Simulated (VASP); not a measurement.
# Ca (R-3m) in VASP: further runs

Runs on Ca. Level: PBE. Tasks: single point.

Everything below comes from runs of VASP 6.6.1. Logs are shortened: lines on timing, memory, paths and dates and some standing lists are left out, and cuts for length are marked.

## Step 1: The cell of the first run

It takes space group R-3m (No. 166, trigonal). The conventional cell has a = 3.861 Å, b = 3.861 Å, c = 9.582 Å, α = 90.00°, β = 90.00°, γ = 120.00°. Ca (site symmetry -3m) has 12 Ca at 3.86 to 3.89 Å within 5.1 Å.

## Step 2: Single point, PBE

File INCAR:

```
SYSTEM = Ca
  PREC = Accurate
  ENCUT = 520
  EDIFF = 1E-7
  ISMEAR = -1
  SIGMA = 0.1
  LREAL = .False.
  LASPH = .True.
  NELM = 60
  ALGO = Normal
  ISIF = 2
  LWAVE = .False.
  LCHARG = .False.
  GGA = PE
  NBANDS = 22
```

File KPOINTS:

```
regular mesh
0
Gamma
  12 12 3
  0 0 0
```

File POSCAR:

```
Ca
1.0
    3.8610000000      0.0000000000      0.0000000000
   -1.9305000000      3.3437240840      0.0000000000
    0.0000000000      0.0000000000      9.5819652077
Ca
3
Direct
    0.0000000000      0.0000000000      0.0000000000
    0.3333333333      0.6666666667      0.3333333333
    0.6666666667      0.3333333333      0.6666666667
```

Potentials or basis: VASP PAW PBE potentials, release 64 (Ca_sv).

Launch:

```sh
$ cat potpaw_PBE.64/Ca_sv/POTCAR > POTCAR
$ mpirun -np 1 vasp_std > vasp.out
```

OUTCAR:

```text
SYSTEM = Ca
   PREC = Accurate
   ENCUT = 520
   EDIFF = 1E-7
   ISMEAR = -1
   LREAL = .False.
   LASPH = .True.
   NELM = 60
   ISIF = 2
   GGA = PE

 ion  position               nearest neighbor table
   1  0.000  0.000  0.000-
   2  0.333  0.667  0.333-
   3  0.667  0.333  0.667-

  LATTYP: Found a hexagonal cell.
 ALAT       =     3.8610000000
 C/A-ratio  =     2.4817314705

  Lattice vectors:

 A1 = (   3.8610000000,   0.0000000000,   0.0000000000)
 A2 = (  -1.9305000000,   3.3437240840,   0.0000000000)
 A3 = (   0.0000000000,   0.0000000000,   9.5819652077)

Analysis of symmetry for initial positions (statically):
=====================================================================
 Subroutine PRICEL returns following result:

  LATTYP: Found a trigonal (rhomboedric) cell.
 ALAT       =     3.8949542889
 COS(alpha) =     0.5086795090

  Lattice vectors:

 A1 = (   1.9304999998,  -1.1145746946,   3.1939884022)
 A2 = (  -0.0000000002,   2.2291493894,   3.1939884022)
 A3 = (  -1.9304999996,  -1.1145746949,   3.1939884032)

   3 primitive cells build up your supercell.

 Routine SETGRP: Setting up the symmetry group for a
 hexagonal supercell.

 Subroutine GETGRP returns: Found 12 space group operations
 (whereof 12 operations were pure point group operations)
 out of a pool of 24 trial point group operations.

The static configuration has the point symmetry D_3d.

Analysis of symmetry for dynamics (positions and initial velocities):
=====================================================================
 Subroutine PRICEL returns following result:

  LATTYP: Found a trigonal (rhomboedric) cell.
 ALAT       =     3.8949542889
 COS(alpha) =     0.5086795090

  Lattice vectors:

 A1 = (   1.9304999998,  -1.1145746946,   3.1939884022)
 A2 = (  -0.0000000002,   2.2291493894,   3.1939884022)
 A3 = (  -1.9304999996,  -1.1145746949,   3.1939884032)

   3 primitive cells build up your supercell.

 Routine SETGRP: Setting up the symmetry group for a
 hexagonal supercell.

 Subroutine GETGRP returns: Found 12 space group operations
 (whereof 12 operations were pure point group operations)
 out of a pool of 24 trial point group operations.

The dynamic configuration has the point symmetry D_3d.

 Subroutine INISYM returns: Found 12 space group operations
 (whereof 12 operations are pure point group operations),
 and found     3 'primitive' translations

----------------------------------------------------------------------------------------

                                     Primitive cell

  volume of cell :      41.2348

  direct lattice vectors                    reciprocal lattice vectors
     1.930500000 -1.114574695  3.193988402     0.259000259 -0.149533869  0.104362725
    -0.000000000  2.229149389  3.193988402     0.000000000  0.299067739  0.104362725
    -1.930500000 -1.114574695  3.193988403    -0.259000259 -0.149533869  0.104362725

  length of vectors
     3.894954289  3.894954289  3.894954290     0.316753991  0.316753991  0.316753991

  position of ions in fractional coordinates (direct lattice)
     0.000000000  0.000000000  0.000000000

  ion indices of the primitive-cell ions
   primitive index   ion index
                 1           1

----------------------------------------------------------------------------------------

 KPOINTS: regular mesh

Automatic generation of k-mesh.
 Grid dimensions read from file:
 generate k-points for:   12   12    3

 Generating k-lattice:

  Cartesian coordinates                     Fractional coordinates (reciprocal lattice)
     0.021583355  0.012461156  0.000000000     0.083333333  0.000000000  0.000000000
     0.000000000  0.024922312  0.000000000     0.000000000  0.083333333  0.000000000
     0.000000000  0.000000000  0.034787575     0.000000000  0.000000000  0.333333333

  Length of vectors
     0.024922312  0.024922312  0.034787575

  Shift w.r.t. Gamma in fractional coordinates (k-lattice)
     0.000000000  0.000000000  0.000000000

 Subroutine IBZKPT returns following result:
 ===========================================

 Found     50 irreducible k-points:

 Following reciprocal coordinates:
            Coordinates               Weight
  0.000000  0.000000  0.000000      1.000000
  0.083333  0.000000  0.000000      6.000000
  0.166667  0.000000  0.000000      6.000000
  0.250000 -0.000000  0.000000      6.000000
  0.333333  0.000000  0.000000      6.000000
  0.416667 -0.000000  0.000000      6.000000
[... 16 lines left out ...]
  0.166667  0.000000  0.333333      6.000000
  0.000000  0.166667  0.333333      6.000000
 [... further k-points ...]
   k-points           NKPTS =     50   k-points in BZ     NKDIM =     50   number of bands    NBANDS=     22
   number of dos      NEDOS =    301   number of ions     NIONS =      3
   total plane-waves  NPLWV =  64800
   dimension x,y,z NGX =    30 NGY =   30 NGZ =   72
   dimension x,y,z NGXF=    60 NGYF=   60 NGZF=  144
   ions per type =               3
   NGX,Y,Z   is equivalent  to a cutoff of  12.92, 12.92, 12.49 a.u.
   NGXF,Y,Z  is equivalent  to a cutoff of  25.83, 25.83, 24.98 a.u.
 SYSTEM =  Ca
   PREC   = accura    normal or accurate (medium, high low for compatibility)
   ISTART =      0    job   : 0-new  1-cont  2-samecut
   ICHARG =      2    charge: 1-file 2-atom 10-const
   ISPIN  =      1    spin polarized calculation?
   LNONCOLLINEAR =      F non collinear calculations
   LSORBIT =      F    spin-orbit coupling
   LASPH  =      T    aspherical Exc in radial PAW
   ENCUT  =  520.0 eV  38.22 Ry    6.18 a.u.   7.18  7.18 17.82*2*pi/ulx,y,z
   NELM   =     60;   NELMIN=  2; NELMDL= -5     # of ELM steps
   EDIFF  = 0.1E-06   stopping-criterion for ELM
   LREAL  =      F    real-space projection
   EDIFFG = 0.1E-05   stopping-criterion for IOM
   NSW    =      0    number of steps for IOM
   IBRION =     -1    ionic relax: 0-MD 1-quasi-New 2-CG
   NFREE  =      0    steps in history (QN), initial steepest desc. (CG)
   ISIF   =      2    stress and relaxation
   ISYM   =      2    0-nonsym 1-usesym 2-fastsym
   POTIM  = 0.5000    time-step for ionic-motion
   TEBEG  =    0.0;   TEEND  =   0.0 temperature during run
   PSTRESS=    0.0 pullay stress
   NELECT =      30.0000    total number of electrons
   NUPDOWN=      -1.0000    fix difference up-down
   EMIN   =  10.00;   EMAX   =-10.00  energy-range for DOS
   EFERMI =   0.00;   METHOD = LEGACY
   ISMEAR =    -1;   SIGMA  =   0.10  broadening in eV -4-tet -1-fermi 0-gaus
   EFERMI_NEDOS =   21; number of points for ismear=-14 and -15
   IALGO  =     38    algorithm
   IMIX   =      4    mixing-type and parameters
     AMIX     =   0.40;   BMIX     =  1.00
     AMIX_MAG =   1.60;   BMIX_MAG =  1.00
  volume/ion in A,a.u.               =      41.23       278.27
  Fermi-wavevector in a.u.,A,eV,Ry     =   1.020909  1.929238 14.180739  1.042255
  Thomas-Fermi vector in A             =   2.154504
   LORBIT       =      0    0 simple, 1 ext, 2 COOP (PROOUT), +10 PAW based schemes
   GGA     = PE    functional components
   LHFCALC =     F    Hartree Fock is set to
   AEXX    =    0.0000 exact exchange contribution
   IVDW    =     0    specifies the selected vdW correction
   LEPSILON=     F    determine dielectric tensor
   LRPA    =     F    only Hartree local field effects (RPA)
 non-spin polarized calculation
  energy-cutoff  :      520.00
  volume of cell :      123.70
 maximum number of plane-waves:      3363
 NGX is ok and might be reduce to    30
   NGX = 15   NGY = 15   NGZ = 35

 number of electron      29.9999997 magnetization

 Free energy of the ion-electron system (eV)
  ---------------------------------------------------
  ext. energy  EPLUGINS =         0.00000000
  ---------------------------------------------------
  free energy    TOTEN  =        -5.84708491 eV

  energy without entropy =       -5.72788623  energy(sigma->0) =       -5.78748557

 E-fermi :   2.0598     XC(G=0):  -7.8064

 val. band max:        2.0406330694   @ k =   0.3333   0.2500   0.0000
 cond. band min:       2.0617593971   @ k =   0.4167  -0.0000   0.0000
 fundamental gap:      0.0211263276
 Fermi energy:         2.0598180363

 k-point     1 :       0.0000    0.0000    0.0000
  band No.  band energies     occupation
      1     -39.9022      2.00000
      2     -39.8914      2.00000
      3     -39.8914      2.00000
      4     -20.9271      2.00000
      5     -20.9271      2.00000
      6     -20.8307      2.00000
[... 14 lines left out ...]
     21       4.4661      0.00000
     22       4.4661      0.00000

 k-point     2 :       0.0833    0.0000    0.0000
  band No.  band energies     occupation
      1     -39.9012      2.00000
      2     -39.8908      2.00000
      3     -39.8908      2.00000
      4     -20.9260      2.00000
      5     -20.9257      2.00000
      6     -20.8404      2.00000
[... 14 lines left out ...]
     21       4.4134      0.00000
     22       4.5003      0.00000

 k-point     3 :       0.1667    0.0000    0.0000
  band No.  band energies     occupation
      1     -39.8986      2.00000
      2     -39.8893      2.00000
      3     -39.8891      2.00000
      4     -20.9244      2.00000
      5     -20.9220      2.00000
      6     -20.8607      2.00000
[... 14 lines left out ...]
     21       4.5151      0.00000
     22       4.6093      0.00000

 k-point     4 :       0.2500   -0.0000    0.0000
  band No.  band energies     occupation
      1     -39.8950      2.00000
      2     -39.8873      2.00000
      3     -39.8868      2.00000
      4     -20.9274      2.00000
      5     -20.9219      2.00000
      6     -20.8830      2.00000
[... 14 lines left out ...]
     21       4.5149      0.00000
     22       4.6680      0.00000

 k-point     5 :       0.3333    0.0000    0.0000
  band No.  band energies     occupation
      1     -39.8910      2.00000
      2     -39.8856      2.00000
      3     -39.8844      2.00000
      4     -20.9394      2.00000
      5     -20.9361      2.00000
      6     -20.9168      2.00000
[... 417 lines left out ...]
 k-point    22 :       0.0000    0.0833    0.3333
  band No.  band energies     occupation
      1     -39.8996      2.00000
      2     -39.8955      2.00000
      3     -39.8878      2.00000
      4     -20.9555      2.00000
      5     -20.8797      2.00000
      6     -20.8434      2.00000
[... 14 lines left out ...]
     21       4.4985      0.00000
     22       4.5478      0.00000

 k-point    23 :       0.1667    0.0000    0.3333
  band No.  band energies     occupation
      1     -39.8971      2.00000
      2     -39.8935      2.00000
      3     -39.8864      2.00000
      4     -20.9478      2.00000
      5     -20.8891      2.00000
      6     -20.8594      2.00000
[... 14 lines left out ...]
     21       4.6472      0.00000
     22       4.6886      0.00000

 k-point    24 :       0.0000    0.1667    0.3333
  band No.  band energies     occupation
      1     -39.8972      2.00000
      2     -39.8933      2.00000
      3     -39.8865      2.00000
      4     -20.9462      2.00000
      5     -20.8862      2.00000
      6     -20.8645      2.00000
[... 14 lines left out ...]
     21       4.4949      0.00000
     22       4.6264      0.00000

 [... further k-points ...]
[... 5 lines left out ...]
  --------------------------------------------------------------------------------------
  -------------------------------------------------------------------------------------
  Total        0.4849131      0.4849131      0.0111023      0.0000000      0.0000000      0.0000000
  in kB        6.2804349      6.2804349      0.1437938      0.0000000      0.0000000      0.0000000
  external PRESSURE =       4.2348879 kB  Pullay stress =       0.0000000 kB

 VOLUME and BASIS-vectors are now :
 -----------------------------------------------------------------------------
  energy-cutoff  :      520.00
  volume of cell :      123.70
      direct lattice vectors                 reciprocal lattice vectors
     3.861000000  0.000000000  0.000000000     0.259000259  0.149533869  0.000000000
    -1.930500000  3.343724084  0.000000000     0.000000000  0.299067739  0.000000000
     0.000000000  0.000000000  9.581965208     0.000000000  0.000000000  0.104362725

 POSITION                                       TOTAL-FORCE (eV/Angst)
 -----------------------------------------------------------------------------------
      0.00000      0.00000      0.00000        -0.000000     -0.000000      0.000000
     -0.00000      2.22915      3.19399         0.000000     -0.000000      0.000000
      1.93050      1.11457      6.38798         0.000000      0.000000     -0.000000
 -----------------------------------------------------------------------------------
    total drift:                                0.000000     -0.000000      0.000000

  FREE ENERGIE OF THE ION-ELECTRON SYSTEM (eV)
  ---------------------------------------------------
  free  energy   TOTEN  =        -5.8470849140 eV

  energy  without entropy=       -5.7278862317  energy(sigma->0) =       -5.78748557
```

It took 2.1 min on 1 thread of Intel Xeon Platinum 8375C at 2.90GHz (Ice Lake), shared host; peak memory 0.29 GiB.

Results:

- Free energy: -5.8471 eV
- Pressure: 0.4 GPa
- Band gap on the k mesh: zero (bands 15 and 16 overlap by 0.21 eV)

Stress tensor (GPa, compression positive):
```
0.63 0.00 0.00
0.00 0.63 0.00
0.00 0.00 0.01
```

## Step 3: Single point, PBE

This run uses another cell than the first one, of 41.46 Å³/atom.

File INCAR:

```
SYSTEM = Ca
ALGO = Normal
EDIFF = 1E-7
ENCUT = 520
GGA = PE
ISIF = 2
ISMEAR = -1
LASPH = .TRUE.
LCHARG = .FALSE.
LREAL = .FALSE.
LWAVE = .FALSE.
NBANDS = 22
NELM = 80
PREC = Accurate
SIGMA = 0.1
```

File KPOINTS:

```
k-points
0
G
  12 12 3
  0 0 0
```

POSCAR: that of step 2 with these lines changed.

```diff
@@ -4,3 +4,3 @@
    -1.9305000000      3.3437240840      0.0000000000
-    0.0000000000      0.0000000000      9.5819652077
+    0.0000000000      0.0000000000      9.6333288504
 Ca
```

Potentials or basis: VASP PAW PBE potentials, release 64 (Ca_sv).

Launch:

```sh
$ cat potpaw_PBE.64/Ca_sv/POTCAR > POTCAR
$ mpirun -np 1 vasp_std > vasp.out
```

OUTCAR:

```text
SYSTEM = Ca
   EDIFF = 1E-7
   ENCUT = 520
   GGA = PE
   ISIF = 2
   ISMEAR = -1
   LASPH = .TRUE.
   LREAL = .FALSE.
   NELM = 80
   PREC = Accurate

 ion  position               nearest neighbor table
   1  0.000  0.000  0.000-
   2  0.333  0.667  0.333-
   3  0.667  0.333  0.667-

  LATTYP: Found a hexagonal cell.
 ALAT       =     3.8610000000
 C/A-ratio  =     2.4950346673

  Lattice vectors:

 A1 = (   3.8610000000,   0.0000000000,   0.0000000000)
 A2 = (  -1.9305000000,   3.3437240840,   0.0000000000)
 A3 = (   0.0000000000,   0.0000000000,   9.6333288504)

Analysis of symmetry for initial positions (statically):
=====================================================================
 Subroutine PRICEL returns following result:

  LATTYP: Found a trigonal (rhomboedric) cell.
 ALAT       =     3.9090065193
 COS(alpha) =     0.5122055911

  Lattice vectors:

 A1 = (   1.9304999998,  -1.1145746946,   3.2111096165)
[... 171 lines left out ...]
   NGX = 15   NGY = 15   NGZ = 35

 number of electron      29.9999996 magnetization

 Free energy of the ion-electron system (eV)
  ---------------------------------------------------
  ext. energy  EPLUGINS =         0.00000000
  ---------------------------------------------------
  free energy    TOTEN  =        -5.84682586 eV

  energy without entropy =       -5.72670780  energy(sigma->0) =       -5.78676683

 E-fermi :   2.0383     XC(G=0):  -7.7897

 val. band max:        2.0242686676   @ k =   0.3333   0.2500   0.0000
 cond. band min:       2.0478656905   @ k =   0.4167   0.0000   0.0000
 fundamental gap:      0.0235970229
 Fermi energy:         2.0382965100

 k-point     1 :       0.0000    0.0000    0.0000
  band No.  band energies     occupation
      1     -39.9360      2.00000
      2     -39.9258      2.00000
      3     -39.9258      2.00000
      4     -20.9579      2.00000
      5     -20.9579      2.00000
      6     -20.8646      2.00000
[... 589 lines left out ...]
     21       4.4475      0.00000
     22       4.6213      0.00000

 [... further k-points ...]
[... 5 lines left out ...]
  --------------------------------------------------------------------------------------
  -------------------------------------------------------------------------------------
  Total        0.4550847      0.4550847     -0.1514634      0.0000000      0.0000000      0.0000000
  in kB        5.8626801      5.8626801     -1.9512446      0.0000000      0.0000000      0.0000000
  external PRESSURE =       3.2580385 kB  Pullay stress =       0.0000000 kB

 VOLUME and BASIS-vectors are now :
 -----------------------------------------------------------------------------
  energy-cutoff  :      520.00
  volume of cell :      124.37
      direct lattice vectors                 reciprocal lattice vectors
     3.861000000  0.000000000  0.000000000     0.259000259  0.149533869  0.000000000
    -1.930500000  3.343724084  0.000000000     0.000000000  0.299067739  0.000000000
     0.000000000  0.000000000  9.633328850     0.000000000  0.000000000  0.103806277

 POSITION                                       TOTAL-FORCE (eV/Angst)
 -----------------------------------------------------------------------------------
      0.00000      0.00000      0.00000         0.000000      0.000000      0.000000
     -0.00000      2.22915      3.21111         0.000000      0.000000      0.000000
      1.93050      1.11457      6.42222        -0.000000     -0.000000     -0.000000
 -----------------------------------------------------------------------------------
    total drift:                                0.000000     -0.000000      0.000000

  FREE ENERGIE OF THE ION-ELECTRON SYSTEM (eV)
  ---------------------------------------------------
  free  energy   TOTEN  =        -5.8468258611 eV

  energy  without entropy=       -5.7267077981  energy(sigma->0) =       -5.78676683
```

It took 2.3 min on 1 thread of Intel Xeon Platinum 8375C at 2.90GHz (Ice Lake), shared host; peak memory 0.29 GiB.

What came out:

* Free energy: -5.8468 eV
* Pressure: 0.3 GPa
* Band gap on the k mesh: zero (bands 15 and 16 overlap by 0.21 eV)

Levels at points of the mesh, in eV from the Fermi level:
| k point | band 13 | band 14 | band 15 | band 16 | band 17 | band 18 |
| --- | --- | --- | --- | --- | --- | --- |
| (0.00, 0.00, 0.00) | -4.06 | -2.35 | -2.35 | 0.83 | 0.83 | 2.28 |
| (0.50, 0.00, 0.00) | -0.89 | -0.89 | -0.48 | 0.16 | 0.16 | 0.56 |
